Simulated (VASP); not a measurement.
Computed with PBE GGA, VASP's PBE PAW potentials (set 64) (plane waves; VASP).

The input files of a VASP run:

File POSCAR:
```
AlFe
1
    2.8025430000     0.0000000000     0.0000000000
    0.0000000000     2.8025430000     0.0000000000
    0.0000000000     0.0000000000     2.8025430000
Al Fe
1 1
Direct
  0.0000000000   0.0000000000   0.0000000000
  0.5000000000   0.5000000000   0.5000000000
```

### KPOINTS
```
Automatic mesh
0
Gamma
7 7 7
0 0 0
```

**INCAR**
```
ISPIN = 2
SIGMA = 0.1   ! width (eV)
LREAL = .FALSE.   ! projection in real space or not
PREC = Accurate
NELM = 100
LCHARG = .FALSE.
SYSTEM = AlFe
LMAXMIX = 4
ISMEAR = -1
LORBIT = 11
ENCUT = 300   ! plane-wave cut-off (eV)
ISIF = 2   ! forces and stress, cell fixed
LASPH = .TRUE.
GGA = PE
ALGO = Normal
LWAVE = .FALSE.
EDIFF = 1E-6   ! SCF stop (eV)
```

POTCAR, in this order: Al Fe (PBE.64 set). Program: vasp_std. The INCAR's line for the spin-polarised start is left out here.

Output

OSZICAR:
```
       N       E                     dE             d eps       ncg     rms          rms(c)
DAV:   1     0.217864440546E+02    0.21786E+02   -0.34239E+03   960   0.628E+02
DAV:   2    -0.128308967930E+02   -0.34617E+02   -0.31599E+02   898   0.141E+02
DAV:   3    -0.135055256178E+02   -0.67463E+00   -0.66926E+00  1056   0.243E+01
DAV:   4    -0.135136189978E+02   -0.80934E-02   -0.80907E-02   966   0.247E+00
DAV:   5    -0.135138254570E+02   -0.20646E-03   -0.20645E-03  1070   0.410E-01    0.162E+01
DAV:   6    -0.145850392694E+02   -0.10712E+01   -0.37378E+01  1030   0.883E+01    0.134E+01
DAV:   7    -0.126260542515E+02    0.19590E+01   -0.18627E+01  1054   0.553E+01    0.359E+00
DAV:   8    -0.126078510940E+02    0.18203E-01   -0.31862E-01  1034   0.596E+00    0.178E+00
DAV:   9    -0.126038531073E+02    0.39980E-02   -0.29900E-02  1114   0.179E+00    0.103E+00
DAV:  10    -0.126023006919E+02    0.15524E-02   -0.76351E-03  1117   0.929E-01    0.269E-01
DAV:  11    -0.126024368453E+02   -0.13615E-03   -0.42889E-04   980   0.214E-01    0.133E-01
DAV:  12    -0.126024479825E+02   -0.11137E-04   -0.19093E-05  1044   0.587E-02    0.468E-02
DAV:  13    -0.126024473447E+02    0.63777E-06   -0.16138E-05   964   0.406E-02    0.110E-02
DAV:  14    -0.126024479808E+02   -0.63611E-06   -0.25160E-06   719   0.185E-02
   1 F= -.12602448E+02 E0= -.12568369E+02  d E =-.681585E-01  mag=     0.5450
```

**OUTCAR**
```
------------------------ aborting loop because EDIFF is reached ----------------------------------------
  FORCE on cell =-STRESS in cart. coord.  units (eV):
  Direction    XX          YY          ZZ          XY          YZ          ZX
  --------------------------------------------------------------------------------------
  Total        2.1658235      2.1658235      2.1658235      0.0000000     -0.0000000      0.0000000
  in kB      157.6437633    157.6437633    157.6437633      0.0000000     -0.0000000      0.0000000
  external PRESSURE =     157.6437633 kB  Pullay stress =       0.0000000 kB
  volume of cell :       22.01
      direct lattice vectors                 reciprocal lattice vectors
     2.802543000  0.000000000  0.000000000     0.356818789  0.000000000  0.000000000
     0.000000000  2.802543000  0.000000000     0.000000000  0.356818789  0.000000000
     0.000000000  0.000000000  2.802543000     0.000000000  0.000000000  0.356818789
 POSITION                                       TOTAL-FORCE (eV/Angst)
 -----------------------------------------------------------------------------------
      0.00000      0.00000      0.00000         0.000000      0.000000      0.000000
      1.40127      1.40127      1.40127         0.000000      0.000000      0.000000
 -----------------------------------------------------------------------------------
    total drift:                                0.000000      0.000000      0.000000
  FREE ENERGIE OF THE ION-ELECTRON SYSTEM (eV)
  ---------------------------------------------------
  free  energy   TOTEN  =       -12.6024479808 eV

  energy  without entropy=      -12.5342894378  energy(sigma->0) =      -12.56836871

 total charge

# of ion       s       p       d       tot
------------------------------------------
    1        0.412   0.481   0.000   0.893
    2        0.462   0.563   6.549   7.574
--------------------------------------------------
tot          0.874   1.044   6.549   8.467

 magnetization (x)

# of ion       s       p       d       tot
------------------------------------------
    1       -0.006  -0.012   0.000  -0.018
    2       -0.000   0.006   0.565   0.571
--------------------------------------------------
tot         -0.006  -0.005   0.565   0.554
```
(Selected blocks of OUTCAR.)

OUTCAR:
```
 val. band max:        8.8196278026   @ k =   0.4286   0.4286   0.1429

 cond. band min:       8.8939056500   @ k =   0.4286   0.1429   0.1429


 Fermi energy:         8.8383451687

 spin component 1

 k-point     1 :       0.0000    0.0000    0.0000
  band No.  band energies     occupation
      1      -2.0131      1.00000
      2       6.1137      1.00000
      3       6.1137      1.00000
      4       8.5744      0.93337
      5       8.5744      0.93337
      6       8.5744      0.93337
      7      15.6673      0.00000
      8      15.6673      0.00000
      9      15.6673      0.00000
     10      18.5996      0.00000
     11      18.5997      0.00000

 k-point     2 :       0.1429    0.0000    0.0000
  band No.  band energies     occupation
      1      -1.6100      1.00000
      2       6.0597      1.00000
      3       6.2369      1.00000
      4       8.3394      0.99324
      5       8.3394      0.99324
      6       8.6002      0.91541
      7      13.2812      0.00000
      8      16.2349      0.00000
      9      16.2349      0.00000
     10      18.4649      0.00000
     11      20.7642      0.00000

 k-point     3 :       0.2857    0.0000    0.0000
  band No.  band energies     occupation
      1      -0.4364      1.00000
      2       5.4241      1.00000
      3       6.5314      1.00000
      4       7.8801      0.99993
      5       7.8801      0.99993
      6       8.6588      0.85757
      7      10.8692      0.00000
      8      17.7075      0.00000
      9      17.7075      0.00000
     10      18.1141      0.00000
     11      22.8750      0.00000

 k-point     4 :       0.4286    0.0000    0.0000
  band No.  band energies     occupation
      1       1.3907      1.00000
      2       3.5942      1.00000
      3       6.7885      1.00000
      4       7.5602      1.00000
      5       7.5602      1.00000
      6       8.7064      0.78915
      7      10.0403      0.00001
...
```

At this cut-off the stress carries a Pulay error, which pulls relaxed volumes low.  The run has a spin-polarised start. AlFe is a metal: the small separation between the printed "val. band max" and "cond. band min" comes from the finite k-mesh and is not a gap.

The structure comes from a computed database's AlFe entry, with the cell scaled: it is compressed here (pressure about 15.8 GPa). How it stands against other phases isn't given here. The cell was not relaxed at this level. The k-mesh is coarse (spacing up to 0.32 per Å, 2π included), so the numbers may not be converged in it. The run is one of a series of settings (KPOINTS 7×7×7 Γ-centred mesh against the base run), some of them coarse on purpose.
